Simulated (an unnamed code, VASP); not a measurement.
# VSeS (2H-VSSe monolayer) in two plane-wave programs

Aim: how closely do two programs agree when they are given the same cell, functional and k mesh? The structure shown is the end of the unnamed-code relaxation below.

Program: the unnamed code. Level of theory: plane waves, with VASP 6.6.1 beside it; PBE with D3(BJ). Results are calculated unless marked as measured.

### Step 1. Set-up

The cell holds 3 atoms: 1 Se, 1 V and 1 S. Cell: a = 3.219 Å, b = 3.219 Å, c = 37.766 Å, α = 90.0°, β = 90.0°, γ = 120.0°. Vacuum lies along c.

### Step 2. The unnamed code: relaxation, PBE with D3(BJ)

The unnamed code runs on its default PAW (the set named soft_2) files.

This run makes the geometry at which the two programs are then compared.

Contents of input.yaml:

```yaml
crystal:
  lattice:
    - [3.25, 0.0, 0.0]
    - [-1.625, 2.8145825623, 0.0]
    - [0.0, 0.0, 37.7660927913]
  atoms:
    - { symbol: Se, position: [0.3333333333, 0.6666666667, 0.4554349875] }
    - { symbol: V, position: [0.0, 0.0, 0.5029758306], spin: 1.0 }
    - { symbol: S, position: [0.3333333333, 0.6666666667, 0.5445650125] }
  periodic: [true, true, false]
magnetization:
  spin_polarized: true
kpoints:
  mp_grid: { grid: [12, 12, 1] }
hamiltonian:
  xc: pbe
  dispersion: d3bj
scf:
  occupations: { method: fermi_dirac, width: 0.05 }
  convergence: { dr2_threshold: 1.0e-09 }
relax:
  f_tol: 0.004
  max_steps: 90
  cell: {}
output:
  write_potential: true
  write_density: true
  volumetric_format: npy
```

The run is started by

```sh
> dft run input.yaml --threads 2 --pin off --max-ram 3072MiB --backend cpu --events-out ev --progress --plain --runs-dir out
```

Numbers of over 12 decimals in the logs are rounded to 6 here.

The log of the run:

```text
Warning: relax.cell: scf.convergence.dr2_threshold = 1e-9 eV is looser than the 1.6792382221e-10 eV advised for a relaxation that steers and ends on the stress (1e-10 eV for each atom of the cell: 3, times the square of relax.cell.stress_2d_tol = 0.05 N/m over 13.4 Å (the atoms' height at the walk's start and 5 Å past either face), 3.741e-2 GPa, over a crystal's default 0.05). What an SCF threshold leaves in a stress goes as its square root, and in the free energy as the threshold itself, and one threshold admits the most on a small cell: [figures from the program's tests cut] Set scf.convergence.dr2_threshold to 1.6792382221e-10 eV or tighter. [rest of the remark cut]
Engine: dft, x86_64-unknown-linux-gnu
Pseudopotentials: kind: paw
Pseudopotential: Se, paw, valence charge 16, recommended cutoff 420 eV (normal), Se.paw
Pseudopotential: V, paw, valence charge 13, recommended cutoff 420 eV (normal), V.paw
Pseudopotential: S, paw, valence charge 6, recommended cutoff 420 eV (normal), S.paw
Functional definition: PBE
  parameter kappa = 0.804
  parameter beta = 0.066725
  exchange = pbe_x(kappa = kappa, mu = beta*pi^2/3)
  correlation = pbe_c(beta = beta)
Crystal: 3 atoms, lattice volume = 345.461 Å³
Basis set: ecut = 420 eV, 6895 PW (Γ), exchange–correlation on 48×48×512 points (8 copies of the dense FFT grid, shifted against one another)
Bands: 22, of which v1, the nominal top of the filled ones, is band 18 counted from 1 (17 counted from 0)
Symmetry: 6 space group operations
Space group: P3m1 (ITA 156), of the structure as read, at distance tolerance 7.0e-5 Å
Magnetic group: BNS 156.49 (UNI 1279), of the structure as read, at distance tolerance 7.0e-5 Å
k-points: 19 of 144 (time reversal used)
Non-local potential: Se, projectors of the file, l = 0: 2, l = 1: 2, l = 2: 3, l = 3: 1
Non-local potential: V, projectors of the file, l = 0: 3, l = 1: 2, l = 2: 3, l = 3: 1
Non-local potential: S, projectors of the file, l = 0: 2, l = 1: 2, l = 2: 2
PAW form: soft (Blöchl's): semilocal exchange-correlation on the pseudo side does not see the compensation charge
PAW one-centre angular grid: Se, 590 points (default); XC on 64 Gauss nodes
PAW one-centre angular grid: V, 590 points (default); XC on 64 Gauss nodes
PAW one-centre angular grid: S, 110 points (default); XC on 64 Gauss nodes
Initial density: superposition of atomic densities (neutral atoms: chi_scale 0, normalization atom)
Starting moments: Σ|m| = 1 μB on 1 of 3 sites
Initial wavefunctions: pseudopotential atomic-orbital guess
Functional: x = pbe(κ = 0.804, μ = 0.219515), c = pbe(β = 0.066725)
SCF iter   1: F=—  HF=-9287.344345 eV  |F-HF|=—  |Δ(HF+E_count)|=         —  Δρ=1.24e-2 (↑1.24e-2 ↓1.01e-2)  dr2=2.47e0  dr2_m=2.83e-2  M=0.848 μB ∫|m|=1.030 μB  β_m=0.30  ethr=3.10e-3  ⟨swp⟩=14.6  Hψ=6321  notcnv=0
Mixer restart at iter 1: flushing history
preconditioner: auto → LDOS  [metal: Δε(μ)=0.119 eV  Ē_g=7.209 eV  σ=0.050 eV  W_gap=0.42  n_scr=22 (ndim 8)  ℏωp=8.2 eV  f_vac=0.801  D(μ)=1.33/eV (n_scr^D=10)]
spin=Collinear: LDOS preconditioning applied to the charge; magnetization (m = ρ↑ − ρ↓) channel mixes plain (no charge-response kernel on spin).
SCF iter   2: F=—  HF=-9286.660205 eV  |F-HF|=—  |Δ(HF+E_count)|=   6.84e-1  Δρ=6.21e-3 (↑6.21e-3 ↓6.05e-3)  dr2=5.09e-1  dr2_m=1.13e-2  M=0.881 μB ∫|m|=1.080 μB  β_m=0.40  ethr=3.10e-3  ⟨swp⟩=2.9  Hψ=1654  notcnv=0
SCF iter   3: F=—  HF=-9286.535169 eV  |F-HF|=—  |Δ(HF+E_count)|=   1.25e-1  Δρ=2.74e-3 (↑2.05e-3 ↓2.74e-3)  dr2=4.00e-2  dr2_m=4.14e-3  M=0.922 μB ∫|m|=1.135 μB  β_m=0.57  ethr=1.46e-3  ⟨swp⟩=3.4  Hψ=1890  notcnv=0
SCF iter   4: F=—  HF=-9286.575290 eV  |F-HF|=—  |Δ(HF+E_count)|=         —  Δρ=1.97e-3 (↑1.01e-3 ↓1.97e-3)  dr2=1.23e-2  dr2_m=5.57e-3  M=0.976 μB ∫|m|=1.253 μB  β_m=0.57  ethr=1.14e-4  ⟨swp⟩=3.6  Hψ=2045  notcnv=0
SCF iter   5: F=—  HF=-9286.581236 eV  |F-HF|=—  |Δ(HF+E_count)|=   5.95e-3  Δρ=1.07e-3 (↑7.92e-4 ↓1.07e-3)  dr2=1.40e-3  dr2_m=2.59e-3  M=0.987 μB ∫|m|=1.301 μB  β_m=0.78  ethr=3.52e-5  ⟨swp⟩=2.6  Hψ=1385  notcnv=0
SCF iter   6: F=—  HF=-9286.583378 eV  |F-HF|=—  |Δ(HF+E_count)|=         —  Δρ=7.32e-4 (↑7.32e-4 ↓3.73e-4)  dr2=1.07e-2  dr2_m=7.08e-4  M=0.991 μB ∫|m|=1.340 μB  β_m=0.78  ethr=3.99e-6  ⟨swp⟩=3.4  Hψ=1878  notcnv=0
[...]
SCF iter   9: F=—  HF=-9286.874873 eV  |F-HF|=—  |Δ(HF+E_count)|=   1.27e-8  Δρ=1.19e-7 (↑1.19e-7 ↓1.10e-7)  dr2=1.78e-10  dr2_m=1.49e-11  M=0.914 μB ∫|m|=1.118 μB  β_m=0.66  ethr=5.29e-12  ⟨swp⟩=3.1  Hψ=1451  notcnv=0
SCF iter  10: F=-9286.874873 eV  HF=-9286.874873 eV  |F-HF|=7.79e-10  |Δ(HF+E_count)|=   3.56e-9  Δρ=1.17e-7 (↑1.17e-7 ↓7.78e-8)  dr2=2.57e-10  dr2_m=3.86e-12  M=0.914 μB ∫|m|=1.118 μB  ethr=1.00e-12  ⟨swp⟩=7.7  Hψ=5273  notcnv=0
SCF 5 converged in 10 iterations: F = -9286.874873 eV  dr2 = 2.57e-10
relax step   5: F+E_penalty+E_count = -9286.87487347 eV  Δ(F+E_penalty+E_count) = -9.538e-5 eV  max|allowed force component| = 2.788e-3 eV/Å  Δτ_max = 0.0022 Å  P = +0.003 N/m  Ω = 338.869 Å³  energy of the carried Pulay correction = +1.467e-4 eV  fix = [c, alpha, beta]  reactions: c +0.000 N/m  (10 SCF iters, accepted)
Initial wavefunctions: pseudopotential atomic-orbital guess (no wavefunctions were taken with the density)
iter 1 solved again at ethr=2.38e-8 eV; its pass at ethr=3.10e-3 eV (dr2=8.34e-6 eV) is discarded
SCF iter   1: F=—  HF=-9286.874713 eV  |F-HF|=—  |Δ(HF+E_count)|=         —  Δρ=4.73e-6 (↑4.44e-6 ↓4.73e-6)  dr2=1.54e-7  dr2_m=1.72e-9  M=0.914 μB ∫|m|=1.118 μB  β_m=0.65  ethr=2.38e-8  ⟨swp⟩=7.4  Hψ=10697  notcnv=0
preconditioner: auto → LDOS  [metal: Δε(μ)=0.081 eV  Ē_g=7.216 eV  σ=0.050 eV  W_gap=0.34  n_scr=18 (ndim 8)  ℏωp=8.3 eV  f_vac=0.813  D(μ)=0.99/eV (n_scr^D=8)]
spin=Collinear: LDOS preconditioning applied to the charge; magnetization (m = ρ↑ − ρ↓) channel mixes plain (no charge-response kernel on spin).
SCF iter   2: F=—  HF=-9286.874707 eV  |F-HF|=—  |Δ(HF+E_count)|=   6.73e-6  Δρ=2.11e-6 (↑2.11e-6 ↓2.06e-6)  dr2=1.86e-7  dr2_m=3.86e-10  M=0.914 μB ∫|m|=1.118 μB  β_m=0.47  ethr=4.40e-10  ⟨swp⟩=3.0  Hψ=1722  notcnv=0
SCF iter   3: F=—  HF=-9286.874707 eV  |F-HF|=—  |Δ(HF+E_count)|=   7.59e-9  Δρ=1.61e-6 (↑1.61e-6 ↓1.39e-6)  dr2=4.08e-8  dr2_m=3.54e-10  M=0.914 μB ∫|m|=1.118 μB  β_m=0.45  ethr=4.40e-10  ⟨swp⟩=2.7  Hψ=1140  notcnv=0
SCF iter   4: F=—  HF=-9286.874707 eV  |F-HF|=—  |Δ(HF+E_count)|=   1.35e-8  Δρ=6.21e-7 (↑6.21e-7 ↓5.87e-7)  dr2=2.21e-9  dr2_m=3.54e-11  M=0.914 μB ∫|m|=1.118 μB  β_m=0.52  ethr=1.17e-10  ⟨swp⟩=2.2  Hψ=1147  notcnv=0
SCF iter   5: F=—  HF=-9286.874707 eV  |F-HF|=—  |Δ(HF+E_count)|=   2.27e-8  Δρ=2.52e-7 (↑2.52e-7 ↓2.12e-7)  dr2=3.56e-10  dr2_m=8.27e-12  M=0.914 μB ∫|m|=1.118 μB  β_m=0.59  ethr=6.30e-12  ⟨swp⟩=3.3  Hψ=1818  notcnv=0
SCF iter   6: F=-9286.874707 eV  HF=-9286.874707 eV  |F-HF|=2.36e-9  |Δ(HF+E_count)|=   1.12e-8  Δρ=9.79e-8 (↑9.79e-8 ↓7.41e-8)  dr2=1.30e-10  dr2_m=1.88e-12  M=0.914 μB ∫|m|=1.118 μB  ethr=1.02e-12  ⟨swp⟩=9.5  Hψ=5949  notcnv=0
SCF 6 converged in 6 iterations: F = -9286.874707 eV  dr2 = 1.30e-10
relax step   6: F+E_penalty+E_count = -9286.87470664 eV  Δ(F+E_penalty+E_count) = +1.668e-4 eV  max|allowed force component| = 2.757e-3 eV/Å  Δτ_max = 0.0000 Å  P = +0.005 N/m  Ω = 338.869 Å³  fix = [c, alpha, beta]  reactions: c +0.000 N/m  stress off target by 5.29e-3 N/m on what of the cell is left free  SCF on the basis re-selected at this cell (its energy is not comparable with the rows above)  (6 SCF iters)
basis re-selected at this cell: Δ(F+E_penalty+E_count) = +1.668e-4 eV, ΔP = +0.002 N/m vs the last step (what re-selecting the basis moved, of the pressure what is left beyond the Pulay correction that the steps carried, after the strain that the cell walked since its last selection, with what the two solves' SCF thresholds leave and, on support functions, any second-order correction that the steps lacked; it is no m [...]
WARN: The output density's exchange-correlation potential varies sharply where the density is thin. Do not read a vacuum level from v_tot or v_xc, or from such a field of the output density. On a cell that repeats whose density bears no net charge and no dipole along the vacuum's axis use v_es (v_loc + v_h of the components); under efield.dipole_correction with no amplitude use v_es + v_field, which holds any externa [...]
SCF converged after 6 iterations
Magnetization: 0.9143 μB (17.9572 up, 17.0428 down)
Absolute magnetization: 1.1143 μB (∫|ρ↑−ρ↓|, with the PAW one-centre terms)
Spin contamination: 0.0203 ħ² per cell (⟨S²⟩ above its minimum at these occupations)
Per-site moments (μB) at R_I (Å): [(-0.047794, 1.028682), (0.749005, 0.965552), (-0.00134752, 0.965552)]
Free energy (F): -9286.874707 eV
Harris-Foulkes:  -9286.874707 eV  (|F-HF|=2.36e-9)
Internal energy: -9286.866520 eV  (E = F + TS)
E sigma→0 (E₀):  -9286.870613 eV
Entropy (-TS):   -0.008187 eV (-2.729 meV/atom)
Fermi energy:    -5.568375 eV
--- Per-component energies (eV) ---
  E_band       = -1111.171394
  E_kinetic    = 562.761642
  E_local      = -102380.586475  (includes V_loc(G=0)·N_el)
  E_nonlocal   = -613.131190
  E_hartree    = 50827.551017
  E_xc         = -332.436729
  E_vxc        = -351.848779  (∫ρ·V_xc dr)
  E_paw        = -3624.168405  (= ΣΔE_a)
  E_vpaw       = 16.532667  (= ΣTr[D̂ρ^β])
  E_aug_tail   = -0.000334  (compensation charges beyond the density's cutoff)
  E_ewald      = 46274.079573
  E_disp       = -0.935617  (pairwise vdW)
  E_smearing   = -0.008187  (= −TS)
  E_closure    = -0.000000  (closes the sum)
  Σ components = -9286.874707   (vs F -9286.874707, Δ=0.00e0)
--- Forces (eV/Å), atoms counted from 1 ---
  atom   1  Se     0.00000000    -0.00000000     0.00021054
  atom   2  V      0.00000000     0.00000000    -0.00275675
  atom   3  S      0.00000000    -0.00000000     0.00254583
  max |Σ_I F_I| component: 3.74e-7 eV/Å
--- 2D stress c σ (N/m, compression-positive) ---
        0.005290       0.000000       0.000000
        0.000000       0.005290       0.000000
        0.000000       0.000000       0.000000
  P = ½ c Tr σ = 0.0053 N/m
--- Band table (eV; the first three rows and the last of 38) ---
  k-point 0 ↑: bands = [... 14 lower, -7.3581, -6.3940, -6.3940, -5.5109, -2.9875, -2.9875, -2.6879, -2.6879]
  k-point 1 ↑: bands = [... 14 lower, -7.3934, -6.4971, -6.4552, -5.5473, -3.2087, -3.1278, -2.9992, -2.7496]
  k-point 2 ↑: bands = [... 14 lower, -7.6049, -6.7016, -6.6623, -5.7214, -3.8455, -3.4335, -3.3157, -2.6282]
  k-point 18 ↓: bands = [... 14 lower, -8.8080, -8.6978, -6.9879, -4.8621, -3.7635, -3.0366, -2.7596, -1.8107]
  the weakly bound empty levels are not read free of the cell's end (no_gap_told)
--- Relaxed structure (5 steps of the walk, 5 accepted, 1 SCFs on fresh bases) ---
  F+E_penalty+E_count = -9286.87470664 eV   max|allowed force component| = 2.757e-3 eV/Å   (the final SCF, on the basis selected at the relaxed cell)
  cell:  # Å, volume = 338.8690 Å³
    - [3.218841, 0, 0]
    - [-1.609421, 2.787598, 0]
    - [0, 0, 37.7660927913]
  atoms:
    - { symbol: Se, position: [0.333333, 0.666667, 0.459076] }
    - { symbol: V, position: [2.2743416583650694e-19, -3.700743415524894e-17, 0.503108] }
    - { symbol: S, position: [0.333333, 0.666667, 0.540792] }
```

The job ended after 75 s (2 threads of Intel Xeon Platinum 8375C at 2.90GHz (Ice Lake), shared host; peak memory 0.78 GiB).

In the SCF lines HF is the Harris–Foulkes energy and dr2 the Hartree energy of the density residual, in eV; the loop may stop once dr2 is under the threshold and the program's other checks hold. Hψ counts applications of the Hamiltonian.

[end of part 1 of 2]

[Lines on the potential files, build, host, timing and source positions are cut from VASP's logs without a mark.]

[Logs are printed without paths, hosts, clocks, repeated set-up lines and the standing remarks that a program may print on its own settings, such as how far it seeks lower states.]

[Hosts, paths, dates, database ids (printed as entryN), source tags and the programs' standing remarks are cut or masked in the printed files.]

[VASP runs that did not converge can be left out without a line of their own.]
